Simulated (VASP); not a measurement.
These are LDA (Ceperley-Alder, Perdew-Zunger), VASP's LDA PAW potentials (set 64) (plane waves; VASP) values and carry that method's errors.

Gaps are without spin-orbit coupling.

volume per atom: 6.67 Å³/atom
band gap (over mesh and band path): 7.92 eV
smallest direct gap (over mesh and band path): 7.92 eV

**Question.** Which relaxed crystal gives these values?
A. CaF2, Fm-3m (225)
B. ZrO2, P4_2/nmc (137)
C. BeO, P6_3mc (186)
D. AlSb, F-43m (216)

**Answer.** C, BeO, P6_3mc (186)
